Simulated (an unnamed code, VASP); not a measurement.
# Cu in two plane-wave programs, part 3 of 3

Wanted: the spread between two codes on one cell, functional and k mesh. The cell is taken from a series of runs on this material, whose earlier steps may have relaxed, scaled, displaced or heated it; both programs get it as it stands.

VASP 6.6.1 and the unnamed code.

So far: Set-up; VASP: zone-centre phonons, PBEsol.

**3. The unnamed code: zone-centre phonons, PBEsol**

Level of this step: the unnamed code beside VASP: Kohn-Sham DFT, plane waves, PBEsol (unnamed code).

The unnamed code runs on its PAW soft_1 files.

The same cell, functional, mesh and smearing now go to the unnamed code, which takes its cutoff from its data sets.

File input.yaml:

```yaml
crystal:
  lattice:
    - [2.4911306934, 0.0, 0.0]
    - [-1.2455653467, 2.1573824646, 0.0]
    - [0.0, 0.0, 40.4738797846]
  atoms:
    - { symbol: Cu, position: [0.0, 0.0, 0.1617177961] }
    - { symbol: Cu, position: [0.3333333333, 0.6666666667, 0.2126290971] }
    - { symbol: Cu, position: [0.6666666667, 0.3333333333, 0.2635890124] }
    - { symbol: Cu, position: [0.0, 0.0, 0.3145489277] }
    - { symbol: Cu, position: [0.3333333333, 0.6666666667, 0.3654602287] }
  periodic: [true, true, false]
kpoints:
  mp_grid: { grid: [18, 18, 1] }
hamiltonian:
  xc: pbesol
  pseudopotentials: { kind: paw, paw: { folder: soft_1 }, xc_functional: pbe }
scf:
  occupations: { method: methfessel_paxton, width: 0.2 }
output:
  eigenvalues: true
phonons:
  method: dfpt
```

Run with:

```
$ dft run input.yaml --threads 8 --pin off --max-ram 16384MiB --backend cpu --events-out ev --progress --plain --runs-dir out
```

Numbers of over 12 decimals in the logs are rounded to 6 here.

The log of the run:

```text
Warning: crystal.symmetry: narrowed to the stabiliser of the run's FFT grids — unitary ops 12 → 6. A phonons.method: dfpt run fills in the rows of the dynamical matrix that it does not solve by its symmetry operations, which is exact only for operations that map its FFT grids onto themselves: filled in by any other, the frequencies could depend on the order in which like atoms are typed, or, by more than the grids' own error, on where the crystal sits among the grids' points. Excluded: 6 operations. The run can therefore solve more perturbations, solve them on more k-points, or both, and cost more. [rest of the remark cut]
Engine: dft, aarch64-unknown-linux-gnu
Pseudopotentials: kind: paw
Pseudopotential: Cu, paw, valence charge 19, recommended cutoff 420 eV (normal), soft_1/Cu.paw
Functional definition: PBEsol
  exchange = pbesol_x
  correlation = pbesol_c
Crystal: 5 atoms, lattice volume = 217.520 Å³
Basis set: ecut = 420 eV, 4065 PW (Γ), exchange–correlation on 36×36×576 points (8 copies of the dense FFT grid, shifted against one another)
Bands: 57, of which v1, the nominal top of the filled ones, is band 48 counted from 1 (47 counted from 0)
Symmetry: 12 space group operations
k-points: 91 of 324 (irreducible under 2 space group operations, time reversal used)
Non-local potential: Cu, projectors of the file, l = 0: 3, l = 1: 2, l = 2: 3, l = 3: 1
PAW form: soft (Blöchl's): semilocal exchange-correlation on the pseudo side does not see the compensation charge
PAW frozen core: Cu, regenerated for the run's functional, and the local potential with it (the file was generated under x = pbe(κ = 0.804, μ = 0.219515), c = pbe(β = 0.066725))
PAW one-centre angular grid: Cu, 590 points (default); XC on 64 Gauss nodes
Initial density: superposition of atomic densities (neutral atoms: chi_scale 0, normalization atom)
Initial wavefunctions: pseudopotential atomic-orbital guess
Functional: x = pbesol(κ = 0.804, μ = 0.123457), c = pbesol(β = 0.046)
SCF iter   1: F=—  HF=-32947.960141 eV  |F-HF|=—  |Δ(HF+E_count)|=         —  Δρ=1.50e-1  dr2=2.88e1  ethr=3.10e-3  ⟨swp⟩=16.8  Hψ=37617  notcnv=0  defer=30
preconditioner: auto → LDOS  [metal: Δε(μ)=0.003 eV  Ē_g=8.018 eV  σ=0.200 eV  W_gap=0.01  n_scr=30 (ndim 8)  ℏωp=18.7 eV  f_vac=0.712  D(μ)=2.64/eV (n_scr^D=18)  β→1.0]
SCF iter   2: F=—  HF=-32978.120191 eV  |F-HF|=—  |Δ(HF+E_count)|=    3.02e1  S|Δr|=    0.00e0  Δρ=2.93e-1  dr2=1.02e2  ethr=3.10e-3  ⟨swp⟩=4.2  Hψ=18023  notcnv=0  defer=267  recentre
SCF iter   3: F=—  HF=-32943.141547 eV  |F-HF|=—  |Δ(HF+E_count)|=    3.50e1  S|Δr|=    0.00e0  Δρ=3.96e-2  dr2=2.38e0  ethr=3.10e-3  ⟨swp⟩=4.6  Hψ=16572  notcnv=0  defer=280
SCF iter   4: F=—  HF=-32942.837375 eV  |F-HF|=—  |Δ(HF+E_count)|=   3.04e-1  S|Δr|=    0.00e0  Δρ=1.55e-2  dr2=3.36e-1  ethr=2.51e-3  ⟨swp⟩=2.8  Hψ=10319  notcnv=0  defer=253
SCF iter   5: F=—  HF=-32942.768854 eV  |F-HF|=—  |Δ(HF+E_count)|=   6.85e-2  S|Δr|=    0.00e0  Δρ=5.50e-3  dr2=8.26e-2  ethr=3.54e-4  ⟨swp⟩=2.8  Hψ=10375  notcnv=0  defer=249
SCF iter   6: F=—  HF=-32942.768543 eV  |F-HF|=—  |Δ(HF+E_count)|=   3.11e-4  S|Δr|=    0.00e0  Δρ=2.00e-3  dr2=1.45e-2  ethr=8.70e-5  ⟨swp⟩=2.0  Hψ=7211  notcnv=0  defer=249
SCF iter   7: F=—  HF=-32942.769573 eV  |F-HF|=—  |Δ(HF+E_count)|=   1.03e-3  S|Δr|=    0.00e0  Δρ=4.45e-4  dr2=1.31e-3  ethr=1.52e-5  ⟨swp⟩=2.8  Hψ=8367  notcnv=0  defer=249
SCF iter   8: F=—  HF=-32942.769861 eV  |F-HF|=—  |Δ(HF+E_count)|=   2.88e-4  S|Δr|=    0.00e0  Δρ=3.23e-4  dr2=1.95e-4  ethr=1.38e-6  ⟨swp⟩=2.9  Hψ=9790  notcnv=0  defer=249
SCF iter   9: F=—  HF=-32942.769877 eV  |F-HF|=—  |Δ(HF+E_count)|=   1.62e-5  S|Δr|=    0.00e0  Δρ=1.63e-4  dr2=3.44e-5  ethr=2.06e-7  ⟨swp⟩=2.8  Hψ=9364  notcnv=0  defer=249
SCF iter  10: F=—  HF=-32942.769882 eV  |F-HF|=—  |Δ(HF+E_count)|=   5.01e-6  S|Δr|=    0.00e0  Δρ=3.02e-5  dr2=4.61e-6  ethr=3.62e-8  ⟨swp⟩=2.9  Hψ=9318  notcnv=0  defer=249
SCF iter  11: F=—  HF=-32942.769911 eV  |F-HF|=—  |Δ(HF+E_count)|=   2.93e-5  S|Δr|=    0.00e0  Δρ=4.17e-5  dr2=3.16e-6  ethr=4.86e-9  ⟨swp⟩=2.8  Hψ=9953  notcnv=0  defer=250
SCF iter  12: F=—  HF=-32942.769911 eV  |F-HF|=—  |Δ(HF+E_count)|=   3.74e-7  S|Δr|=    0.00e0  Δρ=1.17e-5  dr2=2.50e-7  ethr=3.33e-9  ⟨swp⟩=2.8  Hψ=8551  notcnv=0  defer=250
SCF iter  13: F=—  HF=-32942.769911 eV  |F-HF|=—  |Δ(HF+E_count)|=   3.87e-8  S|Δr|=    0.00e0  Δρ=2.16e-6  dr2=9.52e-9  ethr=2.63e-10  ⟨swp⟩=2.9  Hψ=9375  notcnv=0  defer=250
SCF iter  14: F=—  HF=-32942.769911 eV  |F-HF|=—  |Δ(HF+E_count)|=   3.64e-8  S|Δr|=    0.00e0  Δρ=1.28e-6  dr2=2.54e-9  ethr=1.00e-11  ⟨swp⟩=3.3  Hψ=10956  notcnv=0  defer=250
SCF iter  15: F=—  HF=-32942.769911 eV  |F-HF|=—  |Δ(HF+E_count)|=   3.58e-9  S|Δr|=    0.00e0  Δρ=3.66e-7  dr2=1.84e-10  ethr=2.68e-12  ⟨swp⟩=2.8  Hψ=9632  notcnv=0  defer=250
SCF iter  16: F=—  HF=-32942.769911 eV  |F-HF|=—  |Δ(HF+E_count)|=   5.04e-9  S|Δr|=    0.00e0  Δρ=3.22e-7  dr2=2.11e-10  ethr=1.00e-12  ⟨swp⟩=3.1  Hψ=8948  notcnv=0  defer=250
SCF iter  17: F=—  HF=-32942.769911 eV  |F-HF|=—  |Δ(HF+E_count)|=   1.33e-9  S|Δr|=    0.00e0  Δρ=1.42e-7  dr2=5.40e-11  ethr=1.00e-12  ⟨swp⟩=1.4  Hψ=5592  notcnv=0  defer=250
SCF iter  18: F=-32942.769911 eV  HF=-32942.769911 eV  |F-HF|=8.15e-10  |Δ(HF+E_count)|=  5.17e-10  S|Δr|=    0.00e0  Δρ=2.60e-8  dr2=1.26e-12  ethr=1.00e-12  ⟨swp⟩=20.2  Hψ=39969  notcnv=0
SCF 1 converged in 18 iterations: F = -32942.769911 eV  dr2 = 1.26e-12
  greatest PAW one-centre occupation: 1.000 electrons in one spin orbital (limit 2), on the Cu atom at site 4 (counted from 0), in its partial waves of l = 0
DFPT response loops at Γ: preconditioner auto → none (partly filled bands, converged f_vac=0.713); β = 0.50; Broyden in place of MSR1
SCF converged after 18 iterations
Stability not checked: this state was not tested for a lower state beside it, because cold or Methfessel-Paxton smearing, or corrected tetrahedra, fill the levels in a way that the test cannot read (fill_not_monotonic; see scf.lower_state_search)
Free energy (F): -32942.769911 eV
Harris-Foulkes:  -32942.769911 eV  (|F-HF|=8.15e-10)
Internal energy: -32942.764794 eV  (E = F + TS)
E sigma→0 (E₀):  -32942.768632 eV
Entropy (-TS):   -0.005117 eV (-1.023 meV/atom)
Fermi energy:    -4.992806 eV
--- Per-component energies (eV) ---
  E_band       = -3860.487016
  E_kinetic    = 1314.234648
  E_local      = -1045524.052281  (includes V_loc(G=0)·N_el)
  E_nonlocal   = 4457.343166
  E_hartree    = 520019.258861
  E_xc         = -343.616711
  E_vxc        = -445.340192  (∫ρ·V_xc dr)
  E_paw        = -8894.483136  (= ΣΔE_a)
  E_vpaw       = -3701.194985  (= ΣTr[D̂ρ^β])
  E_aug_tail   = 0.005032  (compensation charges beyond the density's cutoff)
  E_ewald      = 496027.514614
  E_core_change = 1.031013  (= ΣΔE_core)
  E_smearing   = -0.005117  (= −TS)
  E_closure    = 0.000000  (closes the sum)
  Σ components = -32942.769911   (vs F -32942.769911, Δ=0.00e0)
--- Band table (eV; the first three rows and the last of 91) ---
  k-point 0: bands = [... 44 lower, -6.9579, -6.7136, -6.7136, -6.6252, -6.6252, -6.1584, -5.5477, -0.5980 (-0.6001°), ... 5 higher]
  k-point 1: bands = [... 44 lower, -6.9397, -6.8767, -6.7359, -6.7142, -6.6238, -5.8807, -5.2191, -0.5215 (-0.5233°), ... 5 higher]
  k-point 2: bands = [... 44 lower, -7.0031, -6.9603, -6.7164, -6.6199, -6.5155, -5.3752, -4.5273, -0.2938 (-0.2951°), ... 5 higher]
  k-point 90: bands = [... 44 lower, -6.4995, -5.1063, -4.7315, -3.8467, -2.3531, -0.4005, 1.2770, 1.8786, ... 5 higher]
  ° read free of the cell's end (the report's vacuum.weakly_bound_levels)
--- Phonons (Γ-DFPT): 10 representative perturbations + reference, on 91 of 324 k-points (Σ response iterations 53) ---
  ASR residual: 2.276e-4 → 0.000e0 eV/Å²; symmetrization residual: 9.044e-5 eV/Å²
  The last average, over the group as it would stand without the narrowing to the FFT grids, took up to 1.940e-5 eV/Å² of the zone centre's force constants
  ASR residual per site (eV/Å²): 1.53e-4 1.31e-4 2.28e-4 1.53e-4 1.94e-6
  Γ frequencies (cm⁻¹): 0.00 0.00 0.00 36.89 36.89 68.82 68.82 89.30 96.96 96.96 115.94 115.94 160.21 217.28 255.67
  non-analytic LO–TO correction: not included (Born effective charges unavailable; polar crystals: no LO–TO splitting at Γ)
```

Elapsed: 4.5 min, on 8 threads of Arm Neoverse V1, shared host; peak memory 3.2 GiB.

In the SCF lines HF is the Harris–Foulkes energy and dr2 the Hartree energy of the density residual, in eV; the loop may stop once dr2 is under the threshold and the program's other checks hold. Hψ counts applications of the Hamiltonian.

**4. Differences**

Known differences besides the potentials themselves: the unnamed code cuts the interaction across the vacuum, VASP repeats the sheet without a dipole correction; the data sets hold 95 valence electrons in the unnamed code (on its PAW soft_1 files) and 55 in VASP; the cutoff is 420 eV in the unnamed code and 600 eV in VASP; the unnamed code makes its cores anew for this functional, VASP keeps those of its PBE data sets. Total energies have different zeros and are not compared.

The two programs side by side:

```csv
quantity,unnamed code,VASP,difference
optical mode 1 to 2 (cm⁻¹),36.9,40.9,-4.0
optical mode 3 to 4 (cm⁻¹),68.8,70.4,-2.20 %
optical mode 5 (cm⁻¹),89.3,90.3,-1.11 %
optical mode 6 to 7 (cm⁻¹),97.0,97.7,-0.73 %
optical mode 8 to 9 (cm⁻¹),115.9,116.0,-0.06 %
optical mode 10 (cm⁻¹),160.2,160.9,-0.46 %
optical mode 11 (cm⁻¹),217.3,218.1,-0.38 %
optical mode 12 (cm⁻¹),255.7,256.3,-0.26 %
```

Modes are paired by rising frequency, not by their patterns, so a pair may set unlike modes beside each other; they are those without the splitting of longitudinal modes. Where the cell holds vacuum, a pressure given here is an average over it and none of the material.

**5. Results**

| Item | Value |
| --- | --- |
| r.m.s. difference of the optical zone-centre modes, each program's sorted by frequency (zone-centre phonons, PBEsol) | 1.8 cm⁻¹ |
| difference in optical mode 3 to 4 (zone-centre phonons, PBEsol) | -2.2 % |

**Reading.** The r.m.s. difference of the optical zone-centre modes, each program's sorted by frequency is 1.8 cm⁻¹ (zone-centre phonons, PBEsol). The data sets hold unlike numbers of valence electrons (95 in the unnamed code and 55 in VASP), so part of the differences may come from the potentials. Among the rows given in per cent, the largest difference of the zone-centre phonons, PBEsol pair is in optical mode 3 to 4, -2.2 %. How closely two codes agree says nothing of how well the functional describes the real material.

[Lines on the potential files, build, host, timing and source positions are cut from VASP's logs without a mark.]

[Logs are printed without paths, hosts, clocks, repeated set-up lines and the standing remarks that a program may print on its own settings, such as how far it seeks lower states.]

[Hosts, paths, dates, database ids (printed as entryN), source tags and the programs' standing remarks are cut or masked in the printed files.]

[VASP runs that did not converge can be left out without a line of their own.]
